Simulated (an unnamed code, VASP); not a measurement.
This is a calculation of AlCl for VASP 6.6.1.

File INCAR:

```
SYSTEM = AlCl
PREC     = Accurate       ! precision mode
ENCUT    = 520            ! plane-wave cutoff, eV
EDIFF    = 1E-6           ! SCF threshold, eV
ISMEAR   = -1             ! smearing method
SIGMA    = 0.05           ! smearing width, eV
LREAL    = .False.        ! projectors in reciprocal space
LASPH    = .True.         ! aspherical terms in the spheres
NELM     = 60             ! most SCF steps
ALGO     = Normal         ! electronic algorithm
ISIF     = 2              ! what is computed and relaxed
LWAVE    = .False.        ! write WAVECAR
LCHARG   = .False.        ! write CHGCAR
GGA      = PE             ! functional
IBRION   = 2              ! ionic algorithm
NSW      = 60             ! ionic steps
EDIFFG   = -0.02          ! ionic threshold
```

Contents of KPOINTS:

```
Automatic mesh
0
Gamma
  8 8 8
  0 0 0
```

File POSCAR:

```
AlCl
1.0
    0.0000000000      2.8486347600      2.8201484124
    2.8486347600      0.0000000000      2.8201484124
    2.8486347600      2.8486347600      0.0000000000
Al Cl
1 1
Direct
    0.5000000000      0.5000000000      0.5000000000
    0.0000000000      0.0000000000      0.0000000000
```

Potentials or basis: VASP PAW PBE potentials, release 64 (Al, Cl).

Command:

```bash
$ cat potpaw_PBE.64/Al/POTCAR potpaw_PBE.64/Cl/POTCAR > POTCAR
$ mpirun -np 1 vasp_std > vasp.out
```

Task: Set up the same calculation for the unnamed code. Potentials there: unnamed-code PAW.

Result: As run (the cutoff follows the program's own potentials):

The input input.yaml:

```yaml
crystal:
  lattice:
    - [0.0, 2.84863476, 2.8201484124]
    - [2.84863476, 0.0, 2.8201484124]
    - [2.84863476, 2.84863476, 0.0]
  atoms:
    - { symbol: Al, position: [0.5, 0.5, 0.5] }
    - { symbol: Cl, position: [0.0, 0.0, 0.0] }
hamiltonian:
  xc: pbe
  pseudopotentials: { kind: paw }
kpoints:
  mp_grid: { grid: [8, 8, 8] }
scf:
  occupations: { method: fermi_dirac, width: 0.05 }
output:
  forces: true
  stress: true
  eigenvalues: true
relax:
  f_tol: 0.01
  max_steps: 40
```

Potentials or basis: unnamed-code PAW.

Launch:

```console
$ dft run input.yaml --threads 2 --pin off --max-ram 5632MiB --backend cpu --events-out ev --progress --plain --runs-dir out
```

Both were run:

|  | VASP | unnamed code | unnamed code less VASP |
| --- | --- | --- | --- |
| gap on the k mesh at the Fermi level, each at its own relaxed structure (eV) | 0.59 | 0.60 | +0.006 |

Caveats: the relaxation stopped at its first step, so nothing moved. A k mesh can miss the band edges.

Run times:

|  | VASP | unnamed code |
| --- | --- | --- |
| wall time | not given | 1.9 s |
| run on | 1 core | 2 threads |
| processor | Intel Xeon 6975P-C (Granite Rapids) | Arm Neoverse N1 |
| launch command | `mpirun -np 1 vasp_std > vasp.out` | `dft run input.yaml --threads 2 --pin off --max-ram 5632MiB --backend cpu --events-out ev --progress --plain --runs-dir out` |

Each time is that of a single run on a host shared with other jobs, which can slow it. The unnamed code's time covers its whole relaxation. The unnamed code was a development build.
